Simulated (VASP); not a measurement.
Given:

```
K2S
1.0
    0.00000     3.66743     3.66743
    3.66743     0.00000     3.66743
    3.66743     3.66743     0.00000
K S
2 1
Direct
  0.25000   0.25000   0.25000
  0.75000   0.75000   0.75000
  0.00000   0.00000   0.00000
```

Calculation: PBEsol GGA, VASP's PBE PAW potentials (set 64) (plane waves; VASP). Run with 480 eV cut-off, 6×6×6 Γ-centred mesh, Gaussian smearing of 0.050 eV, potentials K_sv S.

Stress in GPa, positive for a compressed cell; the cube axes lie along x, y and z, and the ions stay on their sites.

```
strain                        σxx    σyy    σzz
--------------------------  -----  -----  -----
none                         0.07   0.07   0.07
εzz = -0.5 %                 0.13   0.13   0.25
εxx = +2.0 %, εzz = +2.0 %  -0.84  -0.36  -0.84
```

Fit C11 and C12 to these rows, and predict the stress for εxx = -4.0 %, εyy = -4.0 %, εzz = -4.0 %.

Least squares on Δσ_i = −C11 ε_i − C12 (ε_j + ε_k) over all components shown gives C11 = 35 GPa and C12 = 11 GPa, and so σxx, σyy, σzz = 2.32, 2.32, 2.32 GPa. The run gave 3.34, 3.34, 3.34 GPa; the difference holds the non-linear terms and numerical noise.

Left out are shears, moved atoms, failed runs and, from the fit, strains over 2.5 %.

The compound is K2S in the antifluorite structure.
